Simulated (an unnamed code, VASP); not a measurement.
# Cross-check of W2NO2 between VASP and the unnamed code

Aim: how closely do two programs agree when they are given the same cell, functional and k mesh? The cell is taken from a series of runs on this material, whose earlier steps may have relaxed, scaled, displaced or heated it; both programs get it as it stands.

Calculated with the unnamed code; plane waves, with VASP 6.6.1 beside it; LDA.

### Step 1. The starting structure

The cell holds 5 atoms: 1 N, 2 W and 2 O. Cell: a = 2.900 Å, b = 2.900 Å, c = 20.000 Å, α = 90.0°, β = 90.0°, γ = 120.0°. Vacuum lies along c.

Structure file:

```cif
data_structure
_symmetry_space_group_name_H-M 'P 1'
_symmetry_Int_Tables_number 1
_cell_length_a 2.9000
_cell_length_b 2.9000
_cell_length_c 20.0000
_cell_angle_alpha 90.000
_cell_angle_beta 90.000
_cell_angle_gamma 120.000
_cell_volume 145.67
loop_
_atom_site_label
_atom_site_type_symbol
_atom_site_fract_x
_atom_site_fract_y
_atom_site_fract_z
_atom_site_occupancy
N1 N 0.00000 0.00000 0.50000 1
W2 W 0.33333 0.66667 0.56000 1
W3 W 0.66667 0.33333 0.44000 1
O4 O 0.66667 0.33333 0.61000 1
O5 O 0.33333 0.66667 0.39000 1
```

### Step 2. VASP: single point, LDA, pair 1

With cell and atoms fixed, the geometry can't cause a difference; cores, projectors, grids and the points listed under the comparison can.

Lines of VASP's logs that name or quote its potential files are left out.

INCAR reads:

```
SYSTEM = W2NO2
PREC = Accurate
ENCUT = 520
EDIFF = 1E-06
NELM = 120
ISMEAR = 0
SIGMA = 0.1
LREAL = .FALSE.
ALGO = Normal
GGA = PW92
NBANDS = 20
LASPH = .TRUE.
LORBIT = 11
LWAVE = .FALSE.
LCHARG = .FALSE.
ISIF = 2
LDIPOL = .TRUE.
IDIPOL = 3
DIPOL = 0.5 0.5 0.5
LVHAR = .TRUE.
GGA_COMPAT = .FALSE.
NELMDL = -8
KPAR = 2
```

POSCAR reads:

```
W2NO2
1.0
    2.9000000000      0.0000000000      0.0000000000
   -1.4500000000      2.5114700000      0.0000000000
    0.0000000000      0.0000000000     20.0000000000
N W O
1 2 2
Direct
    0.0000000000      0.0000000000      0.5000000000
    0.3333333333      0.6666666667      0.5600000000
    0.6666666667      0.3333333333      0.4400000000
    0.6666666667      0.3333333333      0.6100000000
    0.3333333333      0.6666666667      0.3900000000
```

KPOINTS reads:

```
Automatic mesh
0
Gamma
9 9 1
0 0 0
```

Potentials, in the order of the species: N, W and O (LDA family, release 64).

On the command line:

```bash
> mpirun -np 2 vasp_std
```

Numbers of over 12 decimals in the logs are rounded to 6 here.

The program printed:

```text
[banner, memory and clock lines left out]
running    2 mpi-ranks, on    1 nodes
 distrk:  each k-point on    1 cores,    2 groups
 distr:  one band on    1 cores,    1 groups

 POSCAR found type information on POSCAR N W O
 POSCAR found :  3 types and       5 ions
|                                                                             |
|               ----> ADVICE to this user running VASP <----                  |
|                                                                             |
|     You enforced a specific xc type in the INCAR file but a different       |
|     [... a line on the potential file left out ...]
|     I HOPE YOU KNOW WHAT YOU ARE DOING!                                     |
|                                                                             |

 LDA part: xc-table for (Slater(with rela. corr.)+PW92), standard interpolation
 POSCAR, INCAR and KPOINTS ok, starting setup
 FFT: planning ... GRIDC
 FFT: planning ... GRID_SOFT
 FFT: planning ... GRID
 WAVECAR not read
 entering main loop
       N       E                     dE             d eps       ncg     rms          rms(c)
DAV:   1     0.248333192537E+03    0.24833E+03   -0.12740E+04   480   0.118E+03
DAV:   2    -0.338520258628E+02   -0.28219E+03   -0.27443E+03   684   0.305E+02
DAV:   3    -0.595950398760E+02   -0.25743E+02   -0.25190E+02   580   0.106E+02
DAV:   4    -0.604214798352E+02   -0.82644E+00   -0.81626E+00   680   0.185E+01
DAV:   5    -0.604356537709E+02   -0.14174E-01   -0.14158E-01   668   0.235E+00
DAV:   6    -0.604359907040E+02   -0.33693E-03   -0.33686E-03   688   0.335E-01
DAV:   7    -0.604360003589E+02   -0.96549E-05   -0.96534E-05   672   0.523E-02
DAV:   8    -0.604360007521E+02   -0.39323E-06   -0.39327E-06   696   0.933E-03    0.651E+01
DAV:   9    -0.530720486198E+02    0.73640E+01   -0.42630E+01   580   0.436E+01    0.261E+01
DAV:  10    -0.527880843990E+02    0.28396E+00   -0.40501E+00   564   0.171E+01    0.156E+01
DAV:  11    -0.525888809849E+02    0.19920E+00   -0.73018E-01   632   0.767E+00    0.164E+00
DAV:  12    -0.525878497474E+02    0.10312E-02   -0.70272E-02   596   0.219E+00    0.353E-01
DAV:  13    -0.525878629905E+02   -0.13243E-04   -0.72756E-03   648   0.580E-01    0.150E-01
DAV:  14    -0.525879101077E+02   -0.47117E-04   -0.21511E-03   616   0.290E-01    0.135E-01
[...]
DAV:  19    -0.525885099936E+02   -0.39856E-04   -0.74905E-06   564   0.126E-02    0.976E-03
DAV:  20    -0.525885281089E+02   -0.18115E-04   -0.13726E-06   476   0.512E-03    0.386E-03
DAV:  21    -0.525885483505E+02   -0.20242E-04   -0.15585E-06   412   0.528E-03    0.180E-03
DAV:  22    -0.525885615608E+02   -0.13210E-04   -0.12213E-06   432   0.557E-03    0.404E-03
DAV:  23    -0.525885638843E+02   -0.23235E-05   -0.11946E-07   360   0.271E-03    0.651E-04
DAV:  24    -0.525885677184E+02   -0.38341E-05   -0.17960E-07   364   0.174E-03    0.801E-04
DAV:  25    -0.525885690012E+02   -0.12827E-05   -0.99479E-08   360   0.124E-03    0.633E-04
DAV:  26    -0.525885692096E+02   -0.20838E-06   -0.33051E-08   348   0.646E-04
   1 F= -.52588569E+02 E0= -.52582087E+02  d E =-.129644E-01
```

Parts of OUTCAR (step 2):

```text
ion  position               nearest neighbor table
   1  0.000  0.000  0.500-   2 2.06   3 2.06   3 2.06   2 2.06   3 2.06   2 2.06
   2  0.333  0.667  0.560-   4 1.95   4 1.95   4 1.95   1 2.06   1 2.06   1 2.06   3 2.93   3 2.93
                             3 2.93
   3  0.667  0.333  0.440-   5 1.95   5 1.95   5 1.95   1 2.06   1 2.06   1 2.06   2 2.93   2 2.93
                             2 2.93
   4  0.667  0.333  0.610-   2 1.95   2 1.95   2 1.95
   5  0.333  0.667  0.390-   3 1.95   3 1.95   3 1.95

  LATTYP: Found a hexagonal cell.
 ALAT       =     2.9000000000
 C/A-ratio  =     6.8965517241

 Subroutine GETGRP returns: Found 12 space group operations
 (whereof 12 operations were pure point group operations)

The static configuration has the point symmetry D_3d.

 Found     12 irreducible k-points:

   k-points           NKPTS =     12   k-points in BZ     NKDIM =     12   number of bands    NBANDS=     20

   dimension x,y,z NGX =    24 NGY =   24 NGZ =  150
   dimension x,y,z NGXF=    48 NGYF=   48 NGZF=  300

   ENCUT  =  520.0 eV  38.22 Ry    6.18 a.u.   5.39  5.39 37.19*2*pi/ulx,y,z

   NELECT =      29.0000    total number of electrons

 k-points in reciprocal lattice and weights: Automatic mesh
   0.00000000  0.00000000  0.00000000       0.012
   0.11111111 -0.00000000  0.00000000       0.074
   0.22222222  0.00000000  0.00000000       0.074
   0.33333333  0.00000000  0.00000000       0.074
   0.44444444  0.00000000  0.00000000       0.074
   0.11111111  0.11111111  0.00000000       0.074
   0.22222222  0.11111111  0.00000000       0.148
   0.33333333  0.11111111  0.00000000       0.148
   0.44444444  0.11111111  0.00000000       0.074
   0.22222222  0.22222222  0.00000000       0.074
   0.33333333  0.22222222  0.00000000       0.148
   0.33333333  0.33333333  0.00000000       0.025

 dipolmoment           0.000000      0.000000     -0.000000 electrons x Angstroem

 average (electrostatic) potential at core
       1 -71.3470       2 -48.0059       3 -48.0059       4 -78.9842       5 -78.9842

 E-fermi :  -0.3168

 k-point     1 :       0.0000    0.0000    0.0000
  band No.  band energies     occupation
    ...
     13      -2.7524      2.00000
     14      -2.7524      2.00000
     15      -1.6830      2.00000
     16      -0.5125      1.99435
     17      -0.5125      1.99435
     18       1.0849      0.00000
     19       2.2362      0.00000
     20       2.2363      0.00000

 k-point     2 :       0.1111   -0.0000    0.0000
  band No.  band energies     occupation
    ...
     12      -5.1711      2.00000
     13      -2.7303      2.00000
     14      -2.0553      2.00000
     15      -1.5884      2.00000
     16      -0.3476      1.33676
     17      -0.1511      0.01911
     18       0.9972      0.00000
     19       2.0333      0.00000
     20       2.3998      0.00000

 k-point     3 :       0.2222    0.0000    0.0000
  band No.  band energies     occupation
    ...
     11      -6.1647      2.00000
     12      -5.3954      2.00000
     13      -3.1470      2.00000
     14      -1.2079      2.00000
     15      -0.8756      2.00000
     16       0.1759      0.00000
     17       0.4816      0.00000
     18       1.0582      0.00000
     19       2.5200      0.00000
     20       2.6949      0.00000

  Total       15.4524692     15.4524241     12.2517034      0.0000000      0.0000000      0.0000000
  in kB      169.9622539    169.9617570    134.7569179      0.0000000      0.0000000      0.0000000
  external PRESSURE =     158.2269763 kB  Pullay stress =       0.0000000 kB

  energy-cutoff  :      520.00
  volume of cell :      145.67
      direct lattice vectors                 reciprocal lattice vectors
     2.900000000  0.000000000  0.000000000     0.344827586  0.199086591  0.000000000
    -1.450000000  2.511470000  0.000000000     0.000000000  0.398173181  0.000000000
     0.000000000  0.000000000 20.000000000     0.000000000  0.000000000  0.050000000

 POSITION                                       TOTAL-FORCE (eV/Angst)
 -----------------------------------------------------------------------------------
      0.00000      0.00000     10.00000         0.000000     -0.000000      0.000000
     -0.00000      1.67431     11.20000         0.000000     -0.000000     -2.157760
      1.45000      0.83716      8.80000        -0.000000     -0.000000      2.157760
      1.45000      0.83716     12.20000        -0.000000      0.000000      3.979753
     -0.00000      1.67431      7.80000        -0.000000      0.000000     -3.979753
 -----------------------------------------------------------------------------------
    total drift:                               -0.000000      0.000000      0.000000

  FREE ENERGIE OF THE ION-ELECTRON SYSTEM (eV)
  ---------------------------------------------------
  free  energy   TOTEN  =       -52.5885692096 eV

  energy  without entropy=      -52.5756048159  energy(sigma->0) =      -52.58208701

 vacuum level on the upper side and lower side of the slab         4.667         4.667

 total charge
# of ion       s       p       d       tot
------------------------------------------
    1        1.230   2.652   0.000   3.882
    2        0.634   0.944   4.659   6.237
    3        0.634   0.944   4.659   6.237
    4        1.563   3.530   0.000   5.093
    5        1.563   3.530   0.000   5.093
--------------------------------------------------
tot          5.625  11.601   9.317  26.543

[... 3 further parts left out ...]
```

This run has no spin polarisation, so a moment on W, if there is one, isn't seen. Its electron count is odd, so without a moment it is a metal by construction.

### Step 3. The unnamed code: single point, LDA, pair 1

The unnamed code runs on its PAW soft_1 files.

The same cell, functional (in two slightly different forms), mesh and smearing now go to the unnamed code, which takes its cutoff from its data sets.

input.yaml reads:

```yaml
crystal:
  lattice:
    - [2.9, 0.0, 0.0]
    - [-1.45, 2.51147, 0.0]
    - [0.0, 0.0, 20.0]
  atoms:
    - { symbol: "N", position: [0.0, 0.0, 0.5] }
    - { symbol: W, position: [0.333333, 0.666667, 0.56] }
    - { symbol: W, position: [0.666667, 0.333333, 0.44] }
    - { symbol: O, position: [0.666667, 0.333333, 0.61] }
    - { symbol: O, position: [0.333333, 0.666667, 0.39] }
  periodic: [true, true, false]
kpoints:
  mp_grid: { grid: [9, 9, 1] }
hamiltonian:
  xc: lda
  pseudopotentials: { kind: paw, paw: { folder: soft_1 }, xc_functional: pbe }
scf:
  occupations: { method: gaussian, width: 0.1 }
output:
  forces: true
  stress: true
  eigenvalues: true
```

On the command line:

```bash
> dft run input.yaml --threads 4 --pin off --max-ram 16384MiB --backend cpu --events-out ev --progress --plain --runs-dir out
```

The program printed:

```text
Warning: crystal.periodic: the lattice vector that does not repeat stood 0.000° off the slab's normal, 20.000 Å along it as the deck builds it. The run solves the slab on a vector along the normal, 32.600 Å long, with every atom where it was (on the deck's vector they left 15.60 Å outside them, and the widest stretch free of ions among them is 1.20 Å). A fractional position that the run reports is one of the run's ce [...]
Warning: the atoms were moved onto the symmetric positions of the space group found under crystal.symmetry.tolerance 1.0e-5 (fractional; no operation is sought that the atoms, as they stand in a round, miss by more than twice it, and no atom is moved by as much as it), and the run uses the moved positions. Before a round's move an operation carried an atom to 2.90e-6 Å from where it should land, the largest such dist [...]
crystal.periodic: the lattice vector that does not repeat stood 0.000° off the slab's normal, 20.000 Å along it as the deck builds it. The run solves the slab on a vector along the normal, 32.600 Å long, with every atom where it was (on the deck's vector they left 15.60 Å outside them, and the widest stretch free of ions among them is 1.20 Å). A fractional position that the run reports is one of the run's cell, which [...]
Engine: dft, aarch64-unknown-linux-gnu
Pseudopotentials: kind: paw
Pseudopotential: N, paw, valence charge 5, recommended cutoff 420 eV (normal), soft_1/N.paw
Pseudopotential: W, paw, valence charge 14, recommended cutoff 420 eV (normal), soft_1/W.paw
Pseudopotential: O, paw, valence charge 6, recommended cutoff 420 eV (normal), soft_1/O.paw
Functional definition: SPW92
  exchange = slater_x
  correlation = pw_c
Crystal: 5 atoms, lattice volume = 237.434 Å³
Basis set: ecut = 420 eV, 4609 PW (Γ)
Bands: 28, of which v1, the nominal top of the filled ones, is band 23 counted from 1 (22 counted from 0)
Symmetry: 12 space group operations
Space group: P-3m1 (ITA 164), of the structure as read, at distance tolerance 6.2e-5 Å
k-points: 12 of 81
Non-local potential: N, projectors of the file, l = 0: 2, l = 1: 2, l = 2: 1
Non-local potential: W, projectors of the file, l = 0: 3, l = 1: 2, l = 2: 2, l = 3: 1
Non-local potential: O, projectors of the file, l = 0: 2, l = 1: 2, l = 2: 1
PAW form: soft (Blöchl's): semilocal exchange-correlation on the pseudo side does not see the compensation charge
PAW frozen core: N, regenerated for the run's functional, and the local potential with it (the file was generated under x = pbe(κ = 0.804, μ = 0.219515), c = pbe(β = 0.066725))
PAW frozen core: W, regenerated for the run's functional, and the local potential with it (the file was generated under x = pbe(κ = 0.804, μ = 0.219515), c = pbe(β = 0.066725))
PAW frozen core: O, regenerated for the run's functional, and the local potential with it (the file was generated under x = pbe(κ = 0.804, μ = 0.219515), c = pbe(β = 0.066725))
PAW one-centre angular grid: N, 110 points (default); XC on 64 Gauss nodes
PAW one-centre angular grid: W, 590 points (default); XC on 64 Gauss nodes
PAW one-centre angular grid: O, 110 points (default); XC on 64 Gauss nodes
Initial density: superposition of atomic densities (neutral atoms: chi_scale 0, normalization atom)
Initial wavefunctions: pseudopotential atomic-orbital guess
Functional: x = slater, c = lda
SCF iter   1: F=—  HF=-21748.717646 eV  |F-HF|=—  |Δ(HF+E_count)|=         —  Δρ=8.00e-2  dr2=1.54e1  ethr=3.10e-3  ⟨swp⟩=15.2  Hψ=2899  notcnv=0
preconditioner: auto → LDOS  [metal: Δε(μ)=0.081 eV  Ē_g=12.736 eV  σ=0.100 eV  W_gap=0.41  n_scr=20 (ndim 8)  ℏωp=13.0 eV  f_vac=0.767  D(μ)=1.91/eV (n_scr^D=12)  β→1.0]
SCF iter   2: F=—  HF=-21746.012217 eV  |F-HF|=—  |Δ(HF+E_count)|=    2.71e0  Δρ=6.46e-2  dr2=6.32e0  ethr=3.10e-3  ⟨swp⟩=6.7  Hψ=1430  notcnv=0  defer=9
SCF iter   3: F=—  HF=-21744.539065 eV  |F-HF|=—  |Δ(HF+E_count)|=    1.47e0  Δρ=1.03e-2  dr2=2.47e-1  ethr=3.10e-3  ⟨swp⟩=4.3  Hψ=1037  notcnv=0  defer=10
SCF iter   4: F=—  HF=-21744.475203 eV  |F-HF|=—  |Δ(HF+E_count)|=   6.39e-2  Δρ=1.78e-3  dr2=7.22e-3  ethr=5.49e-4  ⟨swp⟩=3.9  Hψ=871  notcnv=0  defer=10
SCF iter   5: F=—  HF=-21744.475031 eV  |F-HF|=—  |Δ(HF+E_count)|=   1.72e-4  Δρ=4.20e-4  dr2=3.04e-4  ethr=1.60e-5  ⟨swp⟩=3.3  Hψ=771  notcnv=0  defer=10
SCF iter   6: F=—  HF=-21744.475016 eV  |F-HF|=—  |Δ(HF+E_count)|=   1.48e-5  Δρ=1.12e-4  dr2=1.54e-5  ethr=6.76e-7  ⟨swp⟩=3.8  Hψ=844  notcnv=0  defer=10
SCF iter   7: F=—  HF=-21744.475025 eV  |F-HF|=—  |Δ(HF+E_count)|=   8.29e-6  Δρ=1.69e-5  dr2=3.21e-7  ethr=3.43e-8  ⟨swp⟩=3.4  Hψ=789  notcnv=0  defer=10
SCF iter   8: F=-21744.475026 eV  HF=-21744.475026 eV  |F-HF|=6.86e-8  |Δ(HF+E_count)|=   1.55e-6  Δρ=3.85e-6  dr2=1.80e-8  ethr=2.22e-10  ⟨swp⟩=21.3  Hψ=3072  notcnv=0
SCF 1 converged in 8 iterations: F = -21744.475026 eV  dr2 = 1.80e-8
  greatest PAW one-centre occupation: 0.999 electrons in one spin orbital (limit 2), on the W atom at site 2 (counted from 0), in its partial waves of l = 0
SCF converged after 8 iterations
Free energy (F): -21744.475026 eV
Harris-Foulkes:  -21744.475026 eV  (|F-HF|=6.86e-8)
Internal energy: -21744.462393 eV  (E = F + TS)
E sigma→0 (E₀):  -21744.468710 eV
Entropy (-TS):   -0.012633 eV (-2.527 meV/atom)
Fermi energy:    -4.875699 eV
--- Per-component energies (eV) ---
  E_band       = -1272.813158
  E_kinetic    = 1336.235756
  E_local      = -161998.128412  (includes V_loc(G=0)·N_el)
  E_nonlocal   = 108.659117
  E_hartree    = 80227.463143
  E_xc         = -737.315021
  E_vxc        = -726.577205  (∫ρ·V_xc dr)
  E_paw        = -17074.482814  (= ΣΔE_a)
  E_vpaw       = -447.951520  (= ΣTr[D̂ρ^β])
  E_aug_tail   = 0.002810  (compensation charges beyond the density's cutoff)
  E_ewald      = 76392.262642
  E_core_change = 0.840386  (= ΣΔE_core)
  E_smearing   = -0.012633  (= −TS)
  E_closure    = 0.000000  (closes the sum)
  Σ components = -21744.475026   (vs F -21744.475026, Δ=0.00e0)
--- Forces (eV/Å), atoms counted from 1 ---
  atom   1  N     -0.00000000     0.00000000     0.00000000
  atom   2  W     -0.00000000    -0.00000000    -2.13379936
  atom   3  W     -0.00000000     0.00000000     2.13379936
  atom   4  O      0.00000000    -0.00000000     3.74590672
  atom   5  O      0.00000000     0.00000000    -3.74590672
  max |Σ_I F_I| component: 1.33e-15 eV/Å
--- 2D stress c σ (N/m, compression-positive) ---
       31.218769      -0.000000       0.000000
       -0.000000      31.218769       0.000000
        0.000000       0.000000       0.000000
  P = ½ c Tr σ = 31.2188 N/m
--- Band table (eV; the first three rows and the last of 12) ---
  k-point 0: bands = [... 19 lower, -9.5802, -7.2965, -7.2965, -6.2774, -5.0609, -5.0609, -3.4995, -2.3341, ... 1 higher]
  k-point 1: bands = [... 19 lower, -9.8104, -7.3004, -6.6200, -6.1724, -4.8948, -4.7118, -3.5853, -2.5523, ... 1 higher]
  k-point 2: bands = [... 19 lower, -10.0212, -7.7388, -5.7672, -5.4615, -4.3994, -4.0746, -3.5184, -2.0743, ... 1 higher]
  k-point 11: bands = [... 19 lower, -11.0600, -6.0303, -5.4654, -5.4654, -3.5239, -3.4885, -3.4885, 0.1367, ... 1 higher]
```

Wall time 1.9 s (4 threads of Arm Neoverse V1, shared host); peak memory 0.53 GiB.

### Step 4. Differences

Known differences besides the potentials themselves: the unnamed code cuts the interaction across the vacuum, VASP repeats the sheet with a dipole correction (LDIPOL); the data sets hold 45 valence electrons in the unnamed code (on its PAW soft_1 files) and 29 in VASP; the cutoff is 420 eV in the unnamed code and 520 eV in VASP; VASP's log shows a relativistic correction to its local exchange, the unnamed code's none. Total energies have different zeros and are not compared.

Forces (eV/Å; atoms numbered as in POSCAR):

```
atom       unnamed x, y, z          VASP x, y, z
  N1   0.000, 0.000, 0.000   0.000, 0.000, 0.000
  W2  0.000, 0.000, -2.134  0.000, 0.000, -2.158
  W3   0.000, 0.000, 2.134   0.000, 0.000, 2.158
  O4   0.000, 0.000, 3.746   0.000, 0.000, 3.980
  O5  0.000, 0.000, -3.746  0.000, 0.000, -3.980
```

The forces differ by 86 meV/Å r.m.s., which is 5.2 % of the r.m.s. force of 1.653 eV/Å (both taken over all components). Where the cell holds vacuum, a pressure given here is an average over it and none of the material.

### Step 5. Other set-ups

Further runs change the set-up of one program: the unnamed code's method, potentials or start, or VASP's data sets, cutoff or form of LDA. The table gives that difference for each run.

```
                                  run  r.m.s. force difference (meV/Å)
                             as above                               86
VASP with the data sets N, W_sv and O                              100
```

[end of part 1 of 2]

[Lines on the potential files, build, host, timing and source positions are cut from VASP's logs without a mark.]

[Logs are printed without paths, hosts, clocks, repeated set-up lines and the standing remarks that a program may print on its own settings, such as how far it seeks lower states.]

[Hosts, paths, dates, database ids (printed as entryN), source tags and the programs' standing remarks are cut or masked in the printed files.]

[VASP runs that did not converge can be left out without a line of their own.]
